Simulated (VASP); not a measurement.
Consider the following.

```yaml
crystal:
  lattice:
    - [3.28461, 0.00000, 0.00000]
    - [-1.64230, 2.84455, 0.00000]
    - [0.00000, 0.00000, 18.97490]
  atoms:
    - { symbol: Mo, position: [0.66667, 0.33333, 0.50000] }
    - { symbol: Se, position: [0.33333, 0.66667, 0.58832] }
    - { symbol: Se, position: [0.33333, 0.66667, 0.41168] }
```

Method: PBE GGA with D3 dispersion (Becke-Johnson damping), VASP's PBE PAW potentials (set 64) (plane waves; VASP 6.6.1). Settings: PREC = Normal, 400 eV cut-off, 12×12×1 Γ-centred mesh, Gaussian smearing of 0.050 eV, potentials Mo_sv Se.

Predict the energy per atom (σ→0), band gap (on the k-mesh) with the smallest direct gap where there is one.

```json
{
  "band gap (on the k-mesh)": "1.55 eV",
  "smallest direct gap (on the k-mesh)": "1.55 eV",
  "energy per atom (σ→0)": "-7.006 eV/atom"
}
```

Only differences to runs with the same potentials and settings are physical.

The cell is a sheet with vacuum, built from MoSe2 (2H layered).
